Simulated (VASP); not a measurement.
A convergence study with VASP on HgTe (zinc blende): a few settings are varied, all else stays as given below, so the limit is that of these other settings. The cell's lengths are 1 % over those of the tabulated start and one atom is moved, so it is off equilibrium.

```yaml
crystal:
  lattice:
    - [0.00000, 3.26230, 3.26230]
    - [3.26230, 0.00000, 3.26230]
    - [3.26230, 3.26230, 0.00000]
  atoms:
    - { symbol: Hg, position: [0.00000, 0.00000, 0.00000] }
    - { symbol: Te, position: [0.24071, 0.25929, 0.25929] }
```

The numbers are results of PBE GGA, VASP's PBE PAW potentials (set 64) (plane waves; VASP 6.6.1), not measurements. The last row used: LREAL = Auto, 600 eV cut-off, 6×6×6 Γ-centred mesh, Gaussian smearing of 0.050 eV, potentials Hg Te.

```tsv
setting	E (eV/atom)	pressure (GPa)	largest force (eV/Å)	plane waves
ENCUT = 300, LREAL = .FALSE., PREC = Normal	-1.8011	2.21	0.215	869
ENCUT = 400, LREAL = .FALSE., PREC = Normal	-1.8017	2.46	0.215	1283
ENCUT = 500, LREAL = .FALSE., PREC = Normal	-1.8018	2.47	0.215	1807
ENCUT = 600, LREAL = .FALSE., PREC = Normal	-1.8018	2.49	0.215	2332
ENCUT = 500, LREAL = .FALSE., PREC = Accurate	-1.8018	2.47	0.215	1807
ENCUT = 600, LREAL = .FALSE., PREC = Accurate	-1.8018	2.49	0.215	2332
ENCUT = 300, LREAL = Auto, PREC = Normal	-1.8017	2.21	0.219	869
ENCUT = 400, LREAL = Auto, PREC = Normal	-1.8018	2.46	0.218	1283
ENCUT = 500, LREAL = Auto, PREC = Normal	-1.8027	2.50	0.209	1807
ENCUT = 600, LREAL = Auto, PREC = Normal	-1.8025	2.57	0.216	2332
ENCUT = 300, LREAL = Auto, PREC = Accurate	-1.8017	2.22	0.214	869
ENCUT = 400, LREAL = Auto, PREC = Accurate	-1.8021	2.47	0.221	1283
ENCUT = 500, LREAL = Auto, PREC = Accurate	-1.8023	2.47	0.215	1807
ENCUT = 600, LREAL = Auto, PREC = Accurate	-1.8021	2.49	0.225	2332
```

Left out are rungs that failed or repeat a setting and relaxations that didn't move; long series are thinned to 24 rows.

The compound is HgTe in the zinc blende structure. The cell was not relaxed at this level, it is distorted from the ideal structure.
